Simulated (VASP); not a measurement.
OSZICAR of a VASP run on TaS$_{2}$:

OSZICAR:
```
       N       E                     dE             d eps       ncg     rms          rms(c)
DAV:   1     0.953634931857E+02    0.95363E+02   -0.85968E+03   768   0.759E+02
DAV:   2    -0.152032330742E+02   -0.11057E+03   -0.10947E+03   747   0.196E+02
DAV:   3    -0.247223800013E+02   -0.95191E+01   -0.94427E+01   859   0.571E+01
DAV:   4    -0.248845769955E+02   -0.16220E+00   -0.16099E+00   839   0.826E+00
DAV:   5    -0.248893040590E+02   -0.47271E-02   -0.47187E-02   846   0.131E+00    0.168E+01
DAV:   6    -0.229791138716E+02    0.19102E+01   -0.10193E+01   740   0.192E+01    0.954E+00
DAV:   7    -0.228929086235E+02    0.86205E-01   -0.74735E-01   782   0.530E+00    0.335E+00
DAV:   8    -0.228831150318E+02    0.97936E-02   -0.97876E-02   810   0.217E+00    0.544E-01
DAV:   9    -0.228813369856E+02    0.17780E-02   -0.63230E-03   870   0.571E-01    0.294E-01
DAV:  10    -0.228806734605E+02    0.66353E-03   -0.24304E-03   831   0.328E-01    0.102E-01
DAV:  11    -0.228805596852E+02    0.11378E-03   -0.19302E-04   859   0.901E-02    0.555E-02
DAV:  12    -0.228804830300E+02    0.76655E-04   -0.95334E-05   817   0.481E-02    0.371E-02
DAV:  13    -0.228804980419E+02   -0.15012E-04   -0.59727E-05   803   0.401E-02    0.103E-02
DAV:  14    -0.228805721397E+02   -0.74098E-04   -0.50074E-05   754   0.293E-02    0.156E-02
DAV:  15    -0.228806065017E+02   -0.34362E-04   -0.80002E-06   810   0.119E-02    0.679E-03
DAV:  16    -0.228806417082E+02   -0.35206E-04   -0.22332E-06   704   0.726E-03    0.425E-03
DAV:  17    -0.228806648831E+02   -0.23175E-04   -0.14443E-06   615   0.450E-03    0.409E-03
DAV:  18    -0.228806916112E+02   -0.26728E-04   -0.11283E-06   594   0.418E-03    0.775E-04
DAV:  19    -0.228807060720E+02   -0.14461E-04   -0.73039E-07   594   0.266E-03    0.865E-04
DAV:  20    -0.228807086011E+02   -0.25290E-05   -0.82291E-08   538   0.994E-04    0.339E-04
DAV:  21    -0.228807108935E+02   -0.22925E-05   -0.14589E-07   545   0.107E-03    0.255E-04
DAV:  22    -0.228807111308E+02   -0.23728E-06   -0.94530E-09   482   0.403E-04
   1 F= -.22880711E+02 E0= -.22873903E+02  d E =-.136156E-01
```

Question: Which electronic solver shows in the log?

Answer: It is blocked Davidson (ALGO = Normal, or the opening steps of other solvers). The INCAR had ALGO = Normal.

Question: Can the final energy be trusted as converged?

Answer: Self-consistency was reached, but one run can't show convergence with the cutoff (300 eV) or the k-mesh (6×6×1). It stopped with EDIFF = 1E-6, NELM = 100 (PBE GGA, plane waves, VASP's PBE PAW potentials (set 64)).  The cell holds a wide vacuum, so values per volume refer to the whole cell.

The cell is a single 1T-type sheet with vacuum, built from a generated structure. Its atoms were moved at random and not relaxed, so the energy isn't that of equilibrium TaS$_{2}$.
